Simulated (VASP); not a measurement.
All values below come from PBE GGA, VASP's PBE PAW potentials (set 64) (plane waves; VASP).

Input for VASP

File KPOINTS:
```
K-points
0
gamma
6 6 3
```

POSCAR:
```
Ca(ZnP)2
1
    4.0154300000     0.0000000000     0.0000000000
   -2.0077150000     3.4774640000     0.0000000000
    0.0000000000     0.0000000000     6.8128800000
Ca Zn P
1 2 2
Direct
  0.0000000000   0.0000000000   0.0000000000
  0.3333330000   0.6666670000   0.6332800000
  0.6666670000   0.3333330000   0.3667200000
  0.6666670000   0.3333330000   0.7362500000
  0.3333330000   0.6666670000   0.2637500000
```

### INCAR
```
# general
SYSTEM =Ca(ZnP)2
PREC   =Accurate
ENCUT  =400
LREAL  =.FALSE.
LASPH  =.TRUE.

# electronic loop
EDIFF  =1E-6
NELM   =100
ALGO   =Damped
LMAXMIX=4

# smearing
ISMEAR =0
SIGMA  =0.05

# functional
GGA    =PE

# ions
ISIF   =2

# output
LWAVE  =.FALSE.
LCHARG =.FALSE.
```

POTCAR, in this order: Ca_sv Zn P (PBE.64 set). Program: vasp_std.

Output

OUTCAR:
```
 ion  position               nearest neighbor table
   1  0.000  0.000  0.000-   4 2.93   5 2.93   5 2.93   4 2.93   4 2.93   5 2.93
   2  0.333  0.667  0.633-   4 2.42   4 2.42   4 2.42   5 2.52   3 2.94   3 2.94   3 2.94
   3  0.667  0.333  0.367-   5 2.42   5 2.42   5 2.42   4 2.52   2 2.94   2 2.94   2 2.94
   4  0.667  0.333  0.736-   2 2.42   2 2.42   2 2.42   3 2.52   1 2.93   1 2.93   1 2.93
   5  0.333  0.667  0.264-   3 2.42   3 2.42   3 2.42   2 2.52   1 2.93   1 2.93   1 2.93
  LATTYP: Found a hexagonal cell.
 ALAT       =     4.0154300000
 C/A-ratio  =     1.6966750759
 Subroutine PRICEL returns:
 Original cell was already a primitive cell.
 Subroutine GETGRP returns: Found 12 space group operations
The static configuration has the point symmetry D_3d.
The dynamic configuration has the point symmetry D_3d.
 Subroutine INISYM returns: Found 12 space group operations
 Subroutine IBZKPT returns following result:
 Found     17 irreducible k-points:

 Following reciprocal coordinates:
            Coordinates               Weight
  0.000000  0.000000  0.000000      1.000000
  0.166667  0.000000  0.000000      6.000000
  0.333333  0.000000  0.000000      6.000000
  0.500000 -0.000000  0.000000      3.000000
  0.166667  0.166667  0.000000      6.000000
...
```

**OSZICAR**
```
...
DMP:  12    -0.183578509968E+02   -0.57433E-01   -0.46378E-01   442   0.117E+00  -0.190E-02
DMP:  13    -0.183936017687E+02   -0.35751E-01   -0.21292E-01   442   0.301E-01   0.605E-01
DMP:  14    -0.184078688996E+02   -0.14267E-01   -0.13021E-01   442   0.261E-01   0.170E-01
DMP:  15    -0.184178721335E+02   -0.10003E-01   -0.53348E-02   442   0.687E-02   0.169E-01
DMP:  16    -0.184222168502E+02   -0.43447E-02   -0.34378E-02   442   0.550E-02   0.811E-02
DMP:  17    -0.184249951431E+02   -0.27783E-02   -0.16607E-02   442   0.219E-02   0.515E-02
DMP:  18    -0.184264684823E+02   -0.14733E-02   -0.10902E-02   442   0.152E-02   0.316E-02
DMP:  19    -0.184274298804E+02   -0.96140E-03   -0.69040E-03   442   0.936E-03   0.207E-02
DMP:  20    -0.184280739036E+02   -0.64402E-03   -0.50376E-03   442   0.693E-03   0.148E-02
DMP:  21    -0.184285477164E+02   -0.47381E-03   -0.37726E-03   442   0.523E-03   0.110E-02
DMP:  22    -0.184289082587E+02   -0.36054E-03   -0.28976E-03   442   0.398E-03   0.855E-03
DMP:  23    -0.184291862274E+02   -0.27797E-03   -0.22352E-03   442   0.305E-03   0.664E-03
DMP:  24    -0.184294023747E+02   -0.21615E-03   -0.17434E-03   442   0.237E-03   0.520E-03
DMP:  25    -0.184295718780E+02   -0.16950E-03   -0.13771E-03   442   0.188E-03   0.410E-03
DMP:  26    -0.184297063416E+02   -0.13446E-03   -0.11053E-03   442   0.152E-03   0.327E-03
DMP:  27    -0.184298146247E+02   -0.10828E-03   -0.90134E-04   442   0.124E-03   0.264E-03
DMP:  28    -0.184299032149E+02   -0.88590E-04   -0.74543E-04   442   0.104E-03   0.217E-03
DMP:  29    -0.184299766624E+02   -0.73448E-04   -0.62363E-04   442   0.871E-04   0.180E-03
DMP:  30    -0.184300382255E+02   -0.61563E-04   -0.52666E-04   442   0.739E-04   0.151E-03
DMP:  31    -0.184300903031E+02   -0.52078E-04   -0.44814E-04   442   0.631E-04   0.128E-03
DMP:  32    -0.184301346773E+02   -0.44374E-04   -0.38379E-04   442   0.542E-04   0.109E-03
DMP:  33    -0.184301727286E+02   -0.38051E-04   -0.33100E-04   442   0.469E-04   0.940E-04
DMP:  34    -0.184302055792E+02   -0.32851E-04   -0.28732E-04   442   0.408E-04   0.812E-04
DMP:  35    -0.184302341234E+02   -0.28544E-04   -0.25096E-04   442   0.358E-04   0.706E-04
DMP:  36    -0.184302590746E+02   -0.24951E-04   -0.22037E-04   442   0.315E-04   0.618E-04
DMP:  37    -0.184302810020E+02   -0.21927E-04   -0.19514E-04   442   0.280E-04   0.544E-04
DMP:  38    -0.184303004291E+02   -0.19427E-04   -0.17353E-04   442   0.250E-04   0.482E-04
DMP:  39    -0.184303177147E+02   -0.17286E-04   -0.15560E-04   442   0.225E-04   0.429E-04
DMP:  40    -0.184303332215E+02   -0.15507E-04   -0.14074E-04   442   0.205E-04   0.385E-04
DMP:  41    -0.184303472530E+02   -0.14032E-04   -0.12779E-04   442   0.186E-04   0.349E-04
DMP:  42    -0.184303599984E+02   -0.12745E-04   -0.11681E-04   442   0.171E-04   0.317E-04
DMP:  43    -0.184303716522E+02   -0.11654E-04   -0.10748E-04   442   0.158E-04   0.290E-04
DMP:  44    -0.184303823785E+02   -0.10726E-04   -0.99580E-05   442   0.147E-04   0.267E-04
DMP:  45    -0.184303923183E+02   -0.99398E-05   -0.92915E-05   442   0.138E-04   0.247E-04
DMP:  46    -0.184304015947E+02   -0.92763E-05   -0.87238E-05   442   0.130E-04   0.231E-04
DMP:  47    -0.184304103057E+02   -0.87111E-05   -0.82294E-05   442   0.123E-04   0.217E-04
DMP:  48    -0.184304185243E+02   -0.82186E-05   -0.77895E-05   442   0.117E-04   0.205E-04
DMP:  49    -0.184304263046E+02   -0.77803E-05   -0.73993E-05   442   0.111E-04   0.194E-04
DMP:  50    -0.184304336961E+02   -0.73915E-05   -0.70483E-05   442   0.106E-04   0.184E-04
DMP:  51    -0.184304407377E+02   -0.70417E-05   -0.67196E-05   442   0.101E-04   0.175E-04
DMP:  52    -0.184304474517E+02   -0.67140E-05   -0.64171E-05   442   0.966E-05   0.167E-04
DMP:  53    -0.184304538640E+02   -0.64123E-05   -0.61382E-05   442   0.925E-05   0.160E-04
DMP:  54    -0.184304599982E+02   -0.61342E-05   -0.58725E-05   442   0.885E-05   0.153E-04
DMP:  55    -0.184304658674E+02   -0.58692E-05   -0.56187E-05   442   0.846E-05   0.146E-04
DMP:  56    -0.184304714834E+02   -0.56160E-05   -0.53829E-05   442   0.811E-05   0.140E-04
DMP:  57    -0.184304768641E+02   -0.53807E-05   -0.51695E-05   442   0.781E-05   0.134E-04
DMP:  58    -0.184304820319E+02   -0.51677E-05   -0.49814E-05   442   0.754E-05   0.129E-04
DMP:  59    -0.184304870119E+02   -0.49800E-05   -0.48168E-05   442   0.730E-05   0.124E-04
DMP:  60    -0.184304918276E+02   -0.48157E-05   -0.46739E-05   442   0.710E-05   0.120E-04
DMP:  61    -0.184304965006E+02   -0.46730E-05   -0.45515E-05   442   0.693E-05   0.116E-04
DMP:  62    -0.184305010514E+02   -0.45508E-05   -0.44437E-05   442   0.678E-05   0.113E-04
DMP:  63    -0.184305054947E+02   -0.44432E-05   -0.43478E-05   442   0.664E-05   0.111E-04
DMP:  64    -0.184305098421E+02   -0.43475E-05   -0.42631E-05   442   0.652E-05   0.108E-04
DMP:  65    -0.184305141050E+02   -0.42628E-05   -0.41931E-05   442   0.643E-05   0.106E-04
DMP:  66    -0.184305182979E+02   -0.41929E-05   -0.41355E-05   442   0.635E-05   0.104E-04
DMP:  67    -0.184305224334E+02   -0.41355E-05   -0.40927E-05   442   0.630E-05   0.103E-04
DMP:  68    -0.184305265260E+02   -0.40927E-05   -0.40592E-05   442   0.625E-05   0.102E-04
DMP:  69    -0.184305305852E+02   -0.40592E-05   -0.40324E-05   442   0.622E-05   0.101E-04
DMP:  70    -0.184305346176E+02   -0.40324E-05   -0.40086E-05   442   0.618E-05   0.100E-04
DMP:  71    -0.184305386262E+02   -0.40086E-05   -0.39863E-05   442   0.615E-05   0.999E-05
DMP:  72    -0.184305426125E+02   -0.39863E-05   -0.39643E-05   442   0.612E-05   0.993E-05
DMP:  73    -0.184305465768E+02   -0.39643E-05   -0.39422E-05   442   0.608E-05   0.988E-05
DMP:  74    -0.184305505189E+02   -0.39422E-05   -0.39205E-05   442   0.605E-05   0.982E-05
DMP:  75    -0.184305544395E+02   -0.39205E-05   -0.38988E-05   442   0.602E-05   0.977E-05
DMP:  76    -0.184305583382E+02   -0.38988E-05   -0.38775E-05   442   0.598E-05   0.971E-05
DMP:  77    -0.184305622158E+02   -0.38776E-05   -0.38563E-05   442   0.595E-05   0.966E-05
DMP:  78    -0.184305660721E+02   -0.38563E-05   -0.38350E-05   442   0.592E-05   0.961E-05
DMP:  79    -0.184305699071E+02   -0.38351E-05   -0.38145E-05   442   0.589E-05   0.955E-05
DMP:  80    -0.184305737217E+02   -0.38145E-05   -0.37939E-05   442   0.586E-05   0.950E-05
DMP:  81    -0.184305775157E+02   -0.37940E-05   -0.37739E-05   442   0.582E-05   0.945E-05
DMP:  82    -0.184305812896E+02   -0.37740E-05   -0.37551E-05   442   0.580E-05   0.940E-05
DMP:  83    -0.184305850448E+02   -0.37552E-05   -0.37381E-05   442   0.577E-05   0.935E-05
DMP:  84    -0.184305887830E+02   -0.37382E-05   -0.37236E-05   442   0.575E-05   0.931E-05
DMP:  85    -0.184305925067E+02   -0.37237E-05   -0.37121E-05   442   0.574E-05   0.928E-05
DMP:  86    -0.184305962189E+02   -0.37122E-05   -0.37025E-05   442   0.572E-05   0.925E-05
DMP:  87    -0.184305999214E+02   -0.37026E-05   -0.36923E-05   442   0.571E-05   0.922E-05
DMP:  88    -0.184306036138E+02   -0.36924E-05   -0.36805E-05   442   0.569E-05   0.920E-05
DMP:  89    -0.184306072945E+02   -0.36806E-05   -0.36669E-05   442   0.567E-05   0.917E-05
DMP:  90    -0.184306109614E+02   -0.36669E-05   -0.36524E-05   442   0.564E-05   0.913E-05
DMP:  91    -0.184306146139E+02   -0.36524E-05   -0.36377E-05   442   0.562E-05   0.910E-05
DMP:  92    -0.184306182517E+02   -0.36378E-05   -0.36235E-05   442   0.560E-05   0.906E-05
DMP:  93    -0.184306218753E+02   -0.36236E-05   -0.36104E-05   442   0.558E-05   0.902E-05
DMP:  94    -0.184306254857E+02   -0.36104E-05   -0.35980E-05   442   0.556E-05   0.899E-05
DMP:  95    -0.184306290838E+02   -0.35981E-05   -0.35866E-05   442   0.554E-05   0.896E-05
DMP:  96    -0.184306326705E+02   -0.35867E-05   -0.35745E-05   442   0.552E-05   0.893E-05
DMP:  97    -0.184306362451E+02   -0.35746E-05   -0.35619E-05   442   0.550E-05   0.890E-05
DMP:  98    -0.184306398071E+02   -0.35620E-05   -0.35479E-05   442   0.548E-05   0.887E-05
DMP:  99    -0.184306433550E+02   -0.35479E-05   -0.35327E-05   442   0.546E-05   0.884E-05
DMP: 100    -0.184306468878E+02   -0.35328E-05   -0.35169E-05   442   0.543E-05   0.880E-05
   1 F= -.18430647E+02 E0= -.18430647E+02  d E =-.300383E-21
```

File OUTCAR:
```
------------------------ aborting loop EDIFF was not reached (unconverged)  ----------------------------
  FORCE on cell =-STRESS in cart. coord.  units (eV):
  Direction    XX          YY          ZZ          XY          YZ          ZX
  --------------------------------------------------------------------------------------
  Total        0.8736612      0.8736610      0.7070813     -0.0000000      0.0000000      0.0000000
  in kB       14.7139133     14.7139100     11.9084288     -0.0000000      0.0000000      0.0000000
  external PRESSURE =      13.7787507 kB  Pullay stress =       0.0000000 kB
  volume of cell :       95.13
      direct lattice vectors                 reciprocal lattice vectors
     4.015430000  0.000000000  0.000000000     0.249039331  0.143782941  0.000000000
    -2.007715000  3.477464000  0.000000000     0.000000000  0.287565881  0.000000000
     0.000000000  0.000000000  6.812880000     0.000000000  0.000000000  0.146780803
 POSITION                                       TOTAL-FORCE (eV/Angst)
 -----------------------------------------------------------------------------------
      0.00000      0.00000      0.00000        -0.000000      0.000000     -0.000000
     -0.00000      2.31831      4.31446        -0.000000      0.000000      0.019165
      2.00772      1.15915      2.49842         0.000000      0.000000     -0.019165
      2.00772      1.15915      5.01598        -0.000000      0.000000      0.172151
     -0.00000      2.31831      1.79690         0.000000      0.000000     -0.172151
 -----------------------------------------------------------------------------------
    total drift:                                0.000000      0.000000      0.000000
  FREE ENERGIE OF THE ION-ELECTRON SYSTEM (eV)
  ---------------------------------------------------
  free  energy   TOTEN  =       -18.4306468878 eV

  energy  without entropy=      -18.4306468878  energy(sigma->0) =      -18.43064689
```
(Selected blocks of OUTCAR.)

### stdout
```
...
DMP:  82    -0.184305812896E+02   -0.37740E-05   -0.37551E-05   442   0.580E-05   0.940E-05
DMP:  83    -0.184305850448E+02   -0.37552E-05   -0.37381E-05   442   0.577E-05   0.935E-05
DMP:  84    -0.184305887830E+02   -0.37382E-05   -0.37236E-05   442   0.575E-05   0.931E-05
DMP:  85    -0.184305925067E+02   -0.37237E-05   -0.37121E-05   442   0.574E-05   0.928E-05
DMP:  86    -0.184305962189E+02   -0.37122E-05   -0.37025E-05   442   0.572E-05   0.925E-05
DMP:  87    -0.184305999214E+02   -0.37026E-05   -0.36923E-05   442   0.571E-05   0.922E-05
DMP:  88    -0.184306036138E+02   -0.36924E-05   -0.36805E-05   442   0.569E-05   0.920E-05
DMP:  89    -0.184306072945E+02   -0.36806E-05   -0.36669E-05   442   0.567E-05   0.917E-05
DMP:  90    -0.184306109614E+02   -0.36669E-05   -0.36524E-05   442   0.564E-05   0.913E-05
DMP:  91    -0.184306146139E+02   -0.36524E-05   -0.36377E-05   442   0.562E-05   0.910E-05
DMP:  92    -0.184306182517E+02   -0.36378E-05   -0.36235E-05   442   0.560E-05   0.906E-05
DMP:  93    -0.184306218753E+02   -0.36236E-05   -0.36104E-05   442   0.558E-05   0.902E-05
DMP:  94    -0.184306254857E+02   -0.36104E-05   -0.35980E-05   442   0.556E-05   0.899E-05
DMP:  95    -0.184306290838E+02   -0.35981E-05   -0.35866E-05   442   0.554E-05   0.896E-05
DMP:  96    -0.184306326705E+02   -0.35867E-05   -0.35745E-05   442   0.552E-05   0.893E-05
DMP:  97    -0.184306362451E+02   -0.35746E-05   -0.35619E-05   442   0.550E-05   0.890E-05
DMP:  98    -0.184306398071E+02   -0.35620E-05   -0.35479E-05   442   0.548E-05   0.887E-05
DMP:  99    -0.184306433550E+02   -0.35479E-05   -0.35327E-05   442   0.546E-05   0.884E-05
DMP: 100    -0.184306468878E+02   -0.35328E-05   -0.35169E-05   442   0.543E-05   0.880E-05
 final diagonalization occupied

 -----------------------------------------------------------------------------
|                                                                             |
|           W    W    AA    RRRRR   N    N  II  N    N   GGGG   !!!           |
|           W    W   A  A   R    R  NN   N  II  NN   N  G    G  !!!           |
|           W    W  A    A  R    R  N N  N  II  N N  N  G       !!!           |
|           W WW W  AAAAAA  RRRRR   N  N N  II  N  N N  G  GGG   !            |
|           WW  WW  A    A  R   R   N   NN  II  N   NN  G    G                |
|           W    W  A    A  R    R  N    N  II  N    N   GGGG   !!!           |
|                                                                             |
|     The electronic self-consistency was not achieved in the given           |
|     number of steps (NELM). The forces and other quantities evaluated       |
|     might not be reliable so examine the results carefully. If you find     |
|     spurious results, we suggest increasing NELM, if you were close to      |
|     convergence or switching to a different ALGO or adjusting the           |
|     density mixing parameters otherwise.                                    |
|                                                                             |
 -----------------------------------------------------------------------------

   1 F= -.18430647E+02 E0= -.18430647E+02  d E =-.300383E-21
```

The run did not converge; its last values are not results.

The structure comes from a computed database's CaZn2P2 entry (P-3m1); how it stands against other phases isn't given here. The cell was not relaxed at this level. The run is one of a series of settings (ALGO = Damped against the base run), some of them coarse on purpose.
